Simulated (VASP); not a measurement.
# Ga2AsN (ordered alloy on zincblende lattice): gaps by functional in VASP

```
N As Ga
1.0
     1.79643    1.03717    5.98328
    -1.79643    1.03717    5.98328
     0.00000   -2.07434    5.98328
N As Ga
1 1 2
Direct
  0.00086 0.00086 0.00086
  0.50195 0.50195 0.50195
  0.63783 0.63783 0.63783
  0.10936 0.10936 0.10936
```

All runs share this cell. Band v is the last that the valence electrons fill when counted band by band, and c is the next. A negative gap between them is a band overlap, as in a metal.

```
 level  gap (eV)  least direct gap (eV)  pressure (GPa)
   PBE     -0.52                   0.00             4.3
   LDA     -0.54                   0.00            -2.7
PBEsol     -0.54                   0.00             0.1
```

Timing: 3 timed runs behind this (inputs of 4 atoms) took 5 to 5.7 min of wall time each, on one MPI rank of Intel Xeon Platinum 8488C. The hosts were shared, so the times are rough.
